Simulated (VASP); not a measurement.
# ScBr (P1) in VASP: density of states with LDA

Aim: the density of states of ScBr with LDA.

Everything below comes from runs of VASP 6.6.1. Logs are shortened: lines on timing, memory, paths and dates and some standing lists are left out, and cuts for length are marked.

### Step 1. The crystal as given

The typed cell holds 2 atoms: a = 4.563 Å, b = 4.534 Å, c = 4.534 Å, α = 59.96°, β = 59.90°, γ = 59.81°.

The cell was built by a generator and needn't be a form met in nature.

### Step 2. Density of states, LDA

The input, POSCAR:

```
ScBr
1.0
   -0.0033997700      3.2245787800      3.2285719400
    3.1970814100      0.0107578000      3.2144143700
    3.1990809800      3.2124217700      0.0087572300
Sc Br
1 1
Direct
    0.9936750000      0.0062070000      0.9432300000
    0.5057330000      0.4926830000      0.4682610000
```

The input, INCAR.step1:

```
PREC = Accurate
ENCUT = 520
EDIFF = 1E-7
ISMEAR = -1
SIGMA = 0.1
LREAL = False
LASPH = True
NELM = 100
ALGO = Fast
ISIF = 2
LWAVE = False
LCHARG = True
LMAXMIX = 4
NBANDS = 16
```

The input, KPOINTS.step1:

```
Automatic mesh
0
Gamma
  5 5 5
  0 0 0.5
```

The input, INCAR.step2:

```
PREC = Accurate
ENCUT = 520
EDIFF = 1E-7
ISMEAR = -5
SIGMA = 0.1
LREAL = False
LASPH = True
NELM = 100
ALGO = Fast
ISIF = 2
LWAVE = False
LCHARG = False
LMAXMIX = 4
LORBIT = 11
NBANDS = 16
NEDOS = 2001
ICHARG = 11
```

The input, KPOINTS.step2:

```
regular mesh
0
Gamma
  8 8 8
```

Potentials or basis: VASP PAW LDA potentials, release 64 (Sc_sv, Br).

On the command line:

```
cat potpaw_LDA.64/Sc_sv/POTCAR potpaw_LDA.64/Br/POTCAR > POTCAR
cp INCAR.step1 INCAR
cp KPOINTS.step1 KPOINTS
mpirun -np 1 vasp_std > vasp.out
cp INCAR.step2 INCAR
cp KPOINTS.step2 KPOINTS
mpirun -np 1 vasp_std > vasp.out
```

OUTCAR:

```text
PREC = Accurate
   ENCUT = 520
   EDIFF = 1E-7
   ISMEAR = -5
   LREAL = False
   LASPH = True
   NELM = 100
   ISIF = 2
   LORBIT = 11
   ICHARG = 11

 ion  position               nearest neighbor table
   1  0.994  0.006  0.943-   2 3.09
   2  0.506  0.493  0.468-   1 3.09

  Warning from LATTYP: Got some problem with cell dimensions!
  Tried to take original basis but could not verify dimensions!
  LATTYP: Found a triclinic cell.
 ALAT       =     4.5336414740
 B/A-ratio  =     2.4458727207
 C/A-ratio  =     1.0064908750
 COS(alpha) =     0.0001514528
 COS(beta)  =     0.5028098930
 COS(gamma) =     0.8149527510

  Lattice vectors:

 A1 = (  -3.1970814100,  -0.0107578000,  -3.2144143700)
 A2 = (  -6.3955630200,   6.4047271500,  -6.4059139400)
 A3 = (   0.0033997700,  -3.2245787800,  -3.2285719400)

Analysis of symmetry for initial positions (statically):
=====================================================================
 Subroutine PRICEL returns:
 Original cell was already a primitive cell.

 Routine SETGRP: Setting up the symmetry group for a
 triclinic supercell.

 Subroutine GETGRP returns: Found  1 space group operations
 (whereof  1 operations were pure point group operations)
 out of a pool of  2 trial point group operations.

The static configuration has the point symmetry C_1 .

Analysis of symmetry for dynamics (positions and initial velocities):
=====================================================================
 Subroutine PRICEL returns:
 Original cell was already a primitive cell.

 Routine SETGRP: Setting up the symmetry group for a
 triclinic supercell.

 Subroutine GETGRP returns: Found  1 space group operations
 (whereof  1 operations were pure point group operations)
 out of a pool of  2 trial point group operations.

The dynamic configuration has the point symmetry C_1 .

 Subroutine INISYM returns: Found  1 space group operations
 (whereof  1 operations are pure point group operations),
 and found     1 'primitive' translations

----------------------------------------------------------------------------------------

                                     Primitive cell

  volume of cell :      66.1513

  direct lattice vectors                    reciprocal lattice vectors
    -0.003399770  3.224578780  3.228571940    -0.156096220  0.155026154  0.154735676
     3.197081410  0.010757800  3.214414370     0.156358284 -0.156134501  0.156106040
     3.199080980  3.212421770  0.008757230     0.156163332  0.156201661 -0.155844024

  length of vectors
     4.563068774  4.533641474  4.533635344     0.268965179  0.270545729  0.270320745

  position of ions in fractional coordinates (direct lattice)
     0.993675000  0.006207000  0.943230000
     0.505733000  0.492683000  0.468261000

  ion indices of the primitive-cell ions
   primitive index   ion index
                 1           1
                 2           2

----------------------------------------------------------------------------------------

 KPOINTS: regular mesh

Automatic generation of k-mesh.
 Grid dimensions read from file:
 generate k-points for:    8    8    8

 Generating k-lattice:

  Cartesian coordinates                     Fractional coordinates (reciprocal lattice)
    -0.019512027  0.019378269  0.019341960     0.125000000  0.000000000 -0.000000000
     0.019544786 -0.019516813  0.019513255     0.000000000  0.125000000  0.000000000
     0.019520416  0.019525208 -0.019480503     0.000000000 -0.000000000  0.125000000

  Length of vectors
     0.033620647  0.033818216  0.033790093

  Shift w.r.t. Gamma in fractional coordinates (k-lattice)
     0.000000000  0.000000000  0.000000000

 TETIRR: Found   1536 inequivalent tetrahedra from     3072

 Subroutine IBZKPT returns following result:
 ===========================================

 Found    260 irreducible k-points:

 Following reciprocal coordinates:
            Coordinates               Weight
  0.000000  0.000000  0.000000      1.000000
  0.125000 -0.000000  0.000000      2.000000
  0.250000 -0.000000  0.000000      2.000000
  0.375000 -0.000000  0.000000      2.000000
  0.500000 -0.000000  0.000000      1.000000
  0.000000  0.125000 -0.000000      2.000000
[... 16 lines left out ...]
  0.125000  0.375000 -0.000000      2.000000
  0.250000  0.375000 -0.000000      2.000000
 [... further k-points ...]
   k-points           NKPTS =    260   k-points in BZ     NKDIM =    260   number of bands    NBANDS=     16
   number of dos      NEDOS =   2001   number of ions     NIONS =      2
   total plane-waves  NPLWV =  46656
   dimension x,y,z NGX =    36 NGY =   36 NGZ =   36
   dimension x,y,z NGXF=    72 NGYF=   72 NGZF=   72
   ions per type =               1   1
   NGX,Y,Z   is equivalent  to a cutoff of  13.12, 13.20, 13.20 a.u.
   NGXF,Y,Z  is equivalent  to a cutoff of  26.23, 26.40, 26.40 a.u.
 SYSTEM =  unknown system
   PREC   = accura    normal or accurate (medium, high low for compatibility)
   ISTART =      0    job   : 0-new  1-cont  2-samecut
   ICHARG =     11    charge: 1-file 2-atom 10-const
   ISPIN  =      1    spin polarized calculation?
   LNONCOLLINEAR =      F non collinear calculations
   LSORBIT =      F    spin-orbit coupling
   LASPH  =      T    aspherical Exc in radial PAW
   ENCUT  =  520.0 eV  38.22 Ry    6.18 a.u.   8.48  8.43  8.43*2*pi/ulx,y,z
   NELM   =    100;   NELMIN=  2; NELMDL=  0     # of ELM steps
   EDIFF  = 0.1E-06   stopping-criterion for ELM
   LREAL  =      F    real-space projection
   EDIFFG = 0.1E-05   stopping-criterion for IOM
   NSW    =      0    number of steps for IOM
   IBRION =     -1    ionic relax: 0-MD 1-quasi-New 2-CG
   NFREE  =      0    steps in history (QN), initial steepest desc. (CG)
   ISIF   =      2    stress and relaxation
   ISYM   =      2    0-nonsym 1-usesym 2-fastsym
   POTIM  = 0.5000    time-step for ionic-motion
   TEBEG  =    0.0;   TEEND  =   0.0 temperature during run
   PSTRESS=    0.0 pullay stress
   NELECT =      18.0000    total number of electrons
   NUPDOWN=      -1.0000    fix difference up-down
   EMIN   =  10.00;   EMAX   =-10.00  energy-range for DOS
   EFERMI =   0.00;   METHOD = LEGACY
   ISMEAR =    -5;   SIGMA  =   0.10  broadening in eV -4-tet -1-fermi 0-gaus
   EFERMI_NEDOS =   21; number of points for ismear=-14 and -15
   IALGO  =     68    algorithm
   IMIX   =      4    mixing-type and parameters
     AMIX     =   0.40;   BMIX     =  1.00
     AMIX_MAG =   1.60;   BMIX_MAG =  1.00
  volume/ion in A,a.u.               =      33.08       223.21
  Fermi-wavevector in a.u.,A,eV,Ry     =   1.060848  2.004711 15.311963  1.125398
  Thomas-Fermi vector in A             =   2.196243
   LORBIT       =     11    0 simple, 1 ext, 2 COOP (PROOUT), +10 PAW based schemes
   GGA     = CA    functional components
   LHFCALC =     F    Hartree Fock is set to
   AEXX    =    0.0000 exact exchange contribution
   IVDW    =     0    specifies the selected vdW correction
   LEPSILON=     F    determine dielectric tensor
   LRPA    =     F    only Hartree local field effects (RPA)
 non-spin polarized calculation
 RMM-DIIS sequential band-by-band and
 Fermi weights with tetrahedron method with Bloechl corrections
  energy-cutoff  :      520.00
  volume of cell :       66.15
 maximum number of plane-waves:      1807
 NGX is ok and might be reduce to    36

 number of electron      17.9999999 magnetization

 Free energy of the ion-electron system (eV)
  ---------------------------------------------------
  ext. energy  EPLUGINS =         0.00000000
  ---------------------------------------------------
  free energy    TOTEN  =        -9.07502763 eV

  energy without entropy =       -9.07502763  energy(sigma->0) =       -9.07502763

 E-fermi :   3.3858     XC(G=0):  -8.6823

 val. band max:        3.4649681631   @ k =   0.5000  -0.2500   0.2500
 cond. band min:       3.3569092390   @ k =  -0.0000   0.0000   0.1250
 fundamental gap:     -0.1080589241
 Fermi energy:         3.3857799549

 k-point     1 :       0.0000    0.0000    0.0000
  band No.  band energies     occupation
      1     -47.1100      2.00000
      2     -26.0738      2.00000
      3     -26.0723      2.00000
      4     -26.0687      2.00000
      5     -13.8668      2.00000
      6      -1.4506      2.00000
[... 8 lines left out ...]
     15       9.8962      0.00000
     16      10.3309      0.00000

 k-point     2 :       0.1250   -0.0000    0.0000
  band No.  band energies     occupation
      1     -47.1099      2.00000
      2     -26.0751      2.00000
      3     -26.0729      2.00000
      4     -26.0690      2.00000
      5     -13.8439      2.00000
      6      -1.8273      2.00000
[... 8 lines left out ...]
     15       8.8827      0.00000
     16       9.7874      0.00000

 k-point     3 :       0.2500   -0.0000    0.0000
  band No.  band energies     occupation
      1     -47.1097      2.00000
      2     -26.0791      2.00000
      3     -26.0736      2.00000
      4     -26.0696      2.00000
      5     -13.7878      2.00000
      6      -2.4816      2.00000
[... 8 lines left out ...]
     15       7.5777      0.00000
     16       8.6648      0.00000

 k-point     4 :       0.3750   -0.0000    0.0000
  band No.  band energies     occupation
      1     -47.1096      2.00000
      2     -26.0834      2.00000
      3     -26.0741      2.00000
      4     -26.0701      2.00000
      5     -13.7304      2.00000
      6      -2.9751      2.00000
[... 8 lines left out ...]
     15       6.7055      0.00000
     16       7.6769      0.00000
[... 324 lines left out ...]
 k-point    22 :       0.0000    0.3750   -0.0000
  band No.  band energies     occupation
      1     -47.1095      2.00000
      2     -26.0819      2.00000
      3     -26.0746      2.00000
      4     -26.0715      2.00000
      5     -13.7276      2.00000
      6      -2.9683      2.00000
[... 8 lines left out ...]
     15       6.7406      0.00000
     16       7.6272      0.00000

 k-point    23 :       0.1250    0.3750   -0.0000
  band No.  band energies     occupation
      1     -47.1095      2.00000
      2     -26.0808      2.00000
      3     -26.0747      2.00000
      4     -26.0720      2.00000
      5     -13.7378      2.00000
      6      -2.7965      2.00000
[... 8 lines left out ...]
     15       6.5109      0.00000
     16       7.8120      0.00000

 k-point    24 :       0.2500    0.3750   -0.0000
  band No.  band energies     occupation
      1     -47.1095      2.00000
      2     -26.0807      2.00000
      3     -26.0754      2.00000
      4     -26.0725      2.00000
      5     -13.7340      2.00000
      6      -2.6860      2.00000
[... 8 lines left out ...]
     15       6.4391      0.00000
     16       8.1795      0.00000

 [... further k-points ...]
[... 5 lines left out ...]
  --------------------------------------------------------------------------------------
  -------------------------------------------------------------------------------------
  Total       -4.5040292     -4.4685106     -4.3474625      0.0205232     -0.0000573     -0.0144815
  in kB     -109.0871772   -108.2269207   -105.2951470      0.4970703     -0.0013876     -0.3507400
  external PRESSURE =    -107.5364150 kB  Pullay stress =       0.0000000 kB

 VOLUME and BASIS-vectors are now :
 -----------------------------------------------------------------------------
  energy-cutoff  :      520.00
  volume of cell :       66.15
      direct lattice vectors                 reciprocal lattice vectors
    -0.003399770  3.224578780  3.228571940    -0.156096220  0.155026154  0.154735676
     3.197081410  0.010757800  3.214414370     0.156358284 -0.156134501  0.156106040
     3.199080980  3.212421770  0.008757230     0.156163332  0.156201661 -0.155844024

 POSITION                                       TOTAL-FORCE (eV/Angst)
 -----------------------------------------------------------------------------------
      3.03394      6.23430      3.23636        -0.035877     -0.118738      0.003608
      3.07143      3.14033      3.22058         0.035877      0.118738     -0.003608
 -----------------------------------------------------------------------------------
    total drift:                                0.000582      0.001405     -0.000225

  FREE ENERGIE OF THE ION-ELECTRON SYSTEM (eV)
  ---------------------------------------------------
  free  energy   TOTEN  =        -9.0750276344 eV

  energy  without entropy=       -9.0750276344  energy(sigma->0) =       -9.07502763

 total charge

# of ion       s       p       d       tot
------------------------------------------
    1        2.135   5.990   1.071   9.196
    2        1.635   3.137   0.024   4.795
--------------------------------------------------
tot          3.769   9.127   1.095  13.991
```

Run time: 5.2 min. Hardware: 1 thread of Intel Xeon Platinum 8259CL at 2.50GHz (Skylake/Cascade Lake), shared host; peak memory 0.39 GiB.

Results:

```yaml
Valence_electrons_inside_the_program's_atomic_spheres: Sc 9.20; Br 4.79
```

Levels at points of the mesh, in eV from the Fermi level:
```
           k point  band 7  band 8  band 9  band 10  band 11  band 12
(0.00, 0.00, 0.00)   -4.82   -4.81   -1.99    -0.15    -0.12    -0.11
(0.50, 0.00, 0.00)   -5.27   -5.26    0.47     0.49     0.60     0.64
(0.00, 0.50, 0.00)   -5.28   -5.27    0.46     0.50     0.61     0.64
(0.50, 0.50, 0.00)   -5.31   -5.30   -0.97     0.00     0.42     0.74
(0.00, 0.00, 0.50)   -5.29   -5.27    0.46     0.54     0.62     0.63
(0.50, 0.00, 0.50)   -5.31   -5.28   -0.98     0.02     0.41     0.70
(0.00, 0.50, 0.50)   -5.32   -5.29   -0.96     0.01     0.43     0.74
(0.50, 0.50, 0.50)   -5.28   -5.26    0.46     0.53     0.60     0.64
```

States per cell in windows of 1 eV (zero at the Fermi level; states under -8 eV left out):
| from (eV) | total | Sc1_d | Br2_p | Sc1_s | Sc1_p | Br2_d | Br2_s |
| --- | --- | --- | --- | --- | --- | --- | --- |
| -8.0 | 0.00 | 0.00 | 0.00 | 0.00 | 0.00 | 0.00 | 0.00 |
| -7.0 | 1.65 | 0.02 | 0.74 | 0.05 | 0.01 | 0.00 | 0.00 |
| -6.0 | 4.19 | 0.10 | 2.25 | 0.02 | 0.04 | 0.00 | 0.00 |
| -5.0 | 0.19 | 0.00 | 0.11 | 0.00 | 0.00 | 0.00 | 0.00 |
| -4.0 | 0.00 | 0.00 | 0.00 | 0.00 | 0.00 | 0.00 | 0.00 |
| -3.0 | 0.00 | 0.00 | 0.00 | 0.00 | 0.00 | 0.00 | 0.00 |
| -2.0 | 0.08 | 0.00 | 0.00 | 0.01 | 0.00 | 0.00 | 0.01 |
| -1.0 | 1.96 | 0.97 | 0.05 | 0.06 | 0.01 | 0.02 | 0.03 |
| 0.0 | 7.59 | 5.40 | 0.17 | 0.12 | 0.03 | 0.05 | 0.05 |
| 1.0 | 2.30 | 1.16 | 0.20 | 0.19 | 0.04 | 0.03 | 0.01 |
| 2.0 | 0.82 | 0.10 | 0.10 | 0.12 | 0.05 | 0.02 | 0.01 |
| 3.0 | 1.09 | 0.10 | 0.13 | 0.07 | 0.10 | 0.03 | 0.01 |
| 4.0 | 1.87 | 0.35 | 0.15 | 0.02 | 0.16 | 0.09 | 0.00 |
| 5.0 | 0.24 | 0.05 | 0.00 | 0.00 | 0.02 | 0.01 | 0.00 |
| 6.0 | 0.03 | 0.01 | 0.00 | 0.00 | 0.00 | 0.00 | 0.00 |
| 7.0 | 0.00 | 0.00 | 0.00 | 0.00 | 0.00 | 0.00 | 0.00 |

Caveat: tetrahedron occupations give inexact forces and stress in metals.
